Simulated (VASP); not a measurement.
VASP runs on NbTe2 (space group P-3m1) share one base input (PBEsol GGA, plane waves, VASP's PBE PAW potentials (set 64)) and change the settings named in each case.

File KPOINTS:
```
kpoints
0
G
7 7 3
```

POSCAR:
```
NbTe2
1
    3.7204600000     0.0000000000     0.0000000000
   -1.8602300000     3.2220130000     0.0000000000
    0.0000000000     0.0000000000     7.1482700000
Nb Te
1 2
Direct
  0.0000000000   0.0000000000   0.0000000000
  0.6666670000   0.3333330000   0.7456300000
  0.3333330000   0.6666670000   0.2543700000
```

### INCAR
```
SYSTEM = NbTe2
PREC = Accurate
ENCUT = 300
EDIFF = 1E-6
NELM = 100
ALGO = Normal
LREAL = .FALSE.
LASPH = .TRUE.
ISMEAR = 0
SIGMA = 0.05
GGA = PS
LMAXMIX = 4
LWAVE = .FALSE.
LCHARG = .FALSE.
ISIF = 2
```

POTCAR, in this order: Nb_sv Te (PBE.64 set). Program: vasp_std.

```json
[
 {"change": "base run", "E(σ→0) (eV/atom)": "-6.4135", "pressure (GPa)": "-3.85", "largest force (eV/Å)": "0.089", "−TS (eV)": "-0.0039"},
 {"change": "GGA removed, POTCAR Nb_sv Te (LDA.64 set)", "E(σ→0) (eV/atom)": "-6.6838", "pressure (GPa)": "-5.40", "largest force (eV/Å)": "0.262", "−TS (eV)": "-0.0039"},
 {"change": "GGA_COMPAT = .FALSE., LNONCOLLINEAR = .TRUE., LSORBIT = .TRUE., MAGMOM = 0.0 0.0 0.0 0.0 0.0 0.0 0.0 0.0 0.0, program vasp_ncl", "E(σ→0) (eV/atom)": "-6.5115", "pressure (GPa)": "-3.76", "largest force (eV/Å)": "0.080", "−TS (eV)": "-0.0040"},
 {"change": "KPOINTS 2×2×1 Γ-centred mesh", "E(σ→0) (eV/atom)": "-6.1374", "pressure (GPa)": "-3.02", "largest force (eV/Å)": "0.928", "−TS (eV)": "0.0000"}
]
```
 Energies of different potentials or functionals have different zeros.  Unless said otherwise, spin-orbit coupling is left out, though it shifts the bands of the heavy elements here. At 300 eV the pressure can carry a Pulay error.

Left out are runs that ran out of time, are held back, or changed the cell or the kind of run, fixed moments of cells without a moment, rows past the twelfth, gaps on odd meshes, pressures of charged cells and columns that move by less than the noise.

The structure comes from a computed database's NbTe2 entry (P-3m1); how it stands against other phases isn't given here. The cell was not relaxed at this level, forces remain on its atoms.
